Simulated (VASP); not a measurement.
Data:

```
CELL_PARAMETERS angstrom
      4.11378     0.00000     0.00000
     -2.05689     3.56263     0.00000
      0.00000     0.00000     3.99393
ATOMIC_POSITIONS crystal
  Ga 0.33333 0.66667 0.50000
  Ga 0.66667 0.33333 0.50000
  Y  0.00000 0.00000 0.00000
```

Method: LDA (Ceperley-Alder, Perdew-Zunger) with spin-orbit coupling, VASP's LDA PAW potentials (set 64) (plane waves; VASP 6.6.1). Run with 400 eV cut-off, 8×8×7 Γ-centred mesh, Gaussian smearing of 0.050 eV, potentials Ga_d Y_sv.

The job: YGa2 (space group P6/mmm), 3 atoms, LDA+SOC, static run, 400 eV, 8×8×7 Γ-centred mesh, then bands along high-symmetry lines (9 segments of 5 k-points). Roughly how much core time does it take on a busy server core?

About 6 core-minutes (one run on a shared machine, a rough figure). It had 40 irreducible k-points, 44 bands, up to 2162 plane waves and 14 electronic steps.

The structure comes from a measured YGa2 entry (P6/mmm) of the Crystallography Open Database, whose conditions weren't checked. It was relaxed first, which changed the volume by -8 %.
